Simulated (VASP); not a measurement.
Computed with PW91 GGA, VASP's PBE PAW potentials (set 64) (plane waves; VASP).

VASP ran on this input.

INCAR:
```
SYSTEM = GdN
PREC = Accurate
ENCUT = 520
EDIFF = 1E-7
NELM = 100
ALGO = Normal
LREAL = .FALSE.
LASPH = .TRUE.
ISMEAR = 0
SIGMA = 0.05
GGA = 91
LMAXMIX = 6
LWAVE = .FALSE.
LCHARG = .FALSE.
LORBIT = 11
ICHARG = 11
```

### KPOINTS
```
k-points along high-symmetry lines
15
Line-mode
Reciprocal
  0.000000   0.000000   0.000000 ! GAMMA
  0.500000   0.000000   0.500000 ! X

  0.500000   0.000000   0.500000 ! X
  0.625000   0.250000   0.625000 ! U

  0.375000   0.375000   0.750000 ! K
  0.000000   0.000000   0.000000 ! GAMMA

  0.000000   0.000000   0.000000 ! GAMMA
  0.500000   0.500000   0.500000 ! L

  0.500000   0.500000   0.500000 ! L
  0.500000   0.250000   0.750000 ! W

  0.500000   0.250000   0.750000 ! W
  0.500000   0.000000   0.500000 ! X
```

### POSCAR
```
GdN
1
    0.0000000000     2.4910300707     2.4910300707
    2.4910300707     0.0000000000     2.4910300707
    2.4910300707     2.4910300707     0.0000000000
Gd N
1 1
Direct
  0.0000000000   0.0000000000   0.0000000000
  0.5000000000   0.5000000000   0.5000000000
```

POTCAR, in this order: Gd_3 N (PBE.64 set). Program: vasp_std. Read from the step before: CHGCAR.

Output

**OUTCAR**
```
 ion  position               nearest neighbor table
   1  0.000  0.000  0.000-   2 2.49   2 2.49   2 2.49   2 2.49   2 2.49   2 2.49
   2  0.500  0.500  0.500-   1 2.49   1 2.49   1 2.49   1 2.49   1 2.49   1 2.49
  LATTYP: Found a face centered cubic cell.
 ALAT       =     4.9820601414
 Subroutine PRICEL returns:
 Original cell was already a primitive cell.
 Subroutine GETGRP returns: Found 48 space group operations
The static configuration has the point symmetry O_h .
The dynamic configuration has the point symmetry O_h .
 Subroutine INISYM returns: Found 48 space group operations
   k-points           NKPTS =     90   k-points in BZ     NKDIM =     90   number of bands    NBANDS=     11
   number of dos      NEDOS =    301   number of ions     NIONS =      2
   total plane-waves  NPLWV =  21952
   dimension x,y,z NGX =    28 NGY =   28 NGZ =   28
   dimension x,y,z NGXF=    56 NGYF=   56 NGZF=   56
   ions per type =               1   1
   PREC   = accura    normal or accurate (medium, high low for compatibility)
   ISTART =      0    job   : 0-new  1-cont  2-samecut
   ICHARG =     11    charge: 1-file 2-atom 10-const
   ISPIN  =      1    spin polarized calculation?
   LNONCOLLINEAR =      F non collinear calculations
   LSORBIT =      F    spin-orbit coupling
   INIWAV =      1    electr: 0-lowe 1-rand  2-diag
   ENCUT  =  520.0 eV  38.22 Ry    6.18 a.u.   6.55  6.55  6.55*2*pi/ulx,y,z
   NELM   =    100;   NELMIN=  2; NELMDL= -5     # of ELM steps
   EDIFF  = 0.1E-06   stopping-criterion for ELM
   LREAL  =      F    real-space projection
   NLSPLINE    = F    spline interpolate recip. space projectors
   LMAXMIX     =    6 max onsite mixed and CHGCAR
   VOSKOWN=      0    Vosko Wilk Nusair interpolation
   EDIFFG = 0.1E-05   stopping-criterion for IOM
   NSW    =      0    number of steps for IOM
   NBLOCK =      1;   KBLOCK =      1    inner block; outer block
   IBRION =     -1    ionic relax: 0-MD 1-quasi-New 2-CG
   NFREE  =      0    steps in history (QN), initial steepest desc. (CG)
   ISIF   =      2    stress and relaxation
   ISYM   =      2    0-nonsym 1-usesym 2-fastsym
   TEIN   =    0.0    initial temperature
   TEBEG  =    0.0;   TEEND  =   0.0 temperature during run
   SMASS  =  -3.00    Nose mass-parameter (am)
   PSTRESS=    0.0 pullay stress
   NELECT =      14.0000    total number of electrons
   EFERMI =   0.00;   METHOD = LEGACY
   ISMEAR =     0;   SIGMA  =   0.05  broadening in eV -4-tet -1-fermi 0-gaus
   IALGO  =     38    algorithm
   LDIAG  =      T    sub-space diagonalisation (order eigenvalues)
   IMIX   =      4    mixing-type and parameters
     AMIX     =   0.40;   BMIX     =  1.00
     AMIX_MAG =   1.60;   BMIX_MAG =  1.00
     AMIN     =   0.10
   GGA     = 91    functional components
   VOSKOWN =     0    Vosko Wilk Nusair interpolation
   LHFCALC =     F    Hartree Fock is set to
   LHFONE  =     F    Hartree Fock one center treatment
   AEXX    =    0.0000 exact exchange contribution
   IVDW    =     0    specifies the selected vdW correction
   LEPSILON=     F    determine dielectric tensor
   LRPA    =     F    only Hartree local field effects (RPA)
  energy-cutoff  :      520.00
  volume of cell :       30.91
      direct lattice vectors                 reciprocal lattice vectors
     0.000000000  2.491030071  2.491030071    -0.200720178  0.200720178  0.200720178
     2.491030071  0.000000000  2.491030071     0.200720178 -0.200720178  0.200720178
     2.491030071  2.491030071  0.000000000     0.200720178  0.200720178 -0.200720178
 k-point     1 :   0.0000 0.0000 0.0000  plane waves:     869
 k-point     2 :   0.0357 0.0000 0.0357  plane waves:     869
 k-point     3 :   0.0714 0.0000 0.0714  plane waves:     861
 k-point     4 :   0.1071 0.0000 0.1071  plane waves:     857
 k-point     5 :   0.1429 0.0000 0.1429  plane waves:     845
 k-point     6 :   0.1786 0.0000 0.1786  plane waves:     849
 k-point     7 :   0.2143 0.0000 0.2143  plane waves:     841
 k-point     8 :   0.2500 0.0000 0.2500  plane waves:     833
 k-point     9 :   0.2857 0.0000 0.2857  plane waves:     833
 k-point    10 :   0.3214 0.0000 0.3214  plane waves:     833
...
```

### OSZICAR
```
       N       E                     dE             d eps       ncg     rms          rms(c)
DAV:   1     0.400050925968E+02    0.40005E+02   -0.68892E+03  1980   0.118E+03
DAV:   2    -0.108574843046E+02   -0.50863E+02   -0.46712E+02  2472   0.224E+02
DAV:   3    -0.137614608339E+02   -0.29040E+01   -0.27264E+01  2865   0.389E+01
DAV:   4    -0.138165561115E+02   -0.55095E-01   -0.50036E-01  2638   0.410E+00
DAV:   5    -0.138184091248E+02   -0.18530E-02   -0.18261E-02  2581   0.585E-01
DAV:   6    -0.138184745112E+02   -0.65386E-04   -0.65278E-04  2688   0.737E-02
DAV:   7    -0.138184770002E+02   -0.24890E-05   -0.24885E-05  2651   0.128E-02
DAV:   8    -0.138184770329E+02   -0.32669E-07   -0.33179E-07  2270   0.161E-03
   1 F= -.13818477E+02 E0= -.13816328E+02  d E =-.429710E-02
```

**OUTCAR**
```
 val. band max:        3.9419559315   @ k =   0.4643   0.0000   0.4643

 cond. band min:       3.9765119175   @ k =   0.5089   0.0179   0.5089



 k-point     1 :       0.0000    0.0000    0.0000
  band No.  band energies     occupation
      1     -15.7830      2.00000
      2     -15.7830      2.00000
      3     -15.7830      2.00000
      4      -8.8823      2.00000
      5       3.9325      1.34759
      6       3.9325      1.34756
      7       3.9325      1.34755
      8       6.9119      0.00000
      9       6.9120      0.00000
     10       6.9120      0.00000
     11       7.6638      0.00000

 k-point     2 :       0.0357    0.0000    0.0357
  band No.  band energies     occupation
      1     -15.8029      2.00000
      2     -15.7878      2.00000
      3     -15.7878      2.00000
      4      -8.8482      2.00000
      5       3.7389      2.00000
      6       3.9028      1.80313
      7       3.9028      1.80311
      8       6.8474      0.00000
      9       6.9996      0.00000
     10       6.9996      0.00000
     11       7.7664      0.00000

 k-point     3 :       0.0714    0.0000    0.0714
  band No.  band energies     occupation
      1     -15.8599      2.00000
      2     -15.8020      2.00000
      3     -15.8020      2.00000
      4      -8.7517      2.00000
      5       3.2712      2.00000
      6       3.8261      1.99946
      7       3.8261      1.99946
      8       6.6663      0.00000
      9       7.2484      0.00000
     10       7.2484      0.00000
     11       7.9700      0.00000

 k-point     4 :       0.1071    0.0000    0.1071
  band No.  band energies     occupation
      1     -15.9466      2.00000
      2     -15.8248      2.00000
      3     -15.8248      2.00000
      4      -8.6093      2.00000
      5       2.7129      2.00000
      6       3.7287      2.00000
      7       3.7287      2.00000
      8       6.3990      0.00000
      9       7.6265      0.00000
     10       7.6265      0.00000
...
```

The 4f electrons are frozen in the core of the lanthanide potential, so 4f levels, which can set the real gap, and their magnetism are missing. The density is held fixed in this step, so its total energy and stress have no physical meaning. This non-spin-polarized run gives a metal, with partly filled bands at Γ: the printed valence band maximum and conduction band minimum don't bound a real gap.

The compound is GdN in the rock salt structure. It was relaxed first.
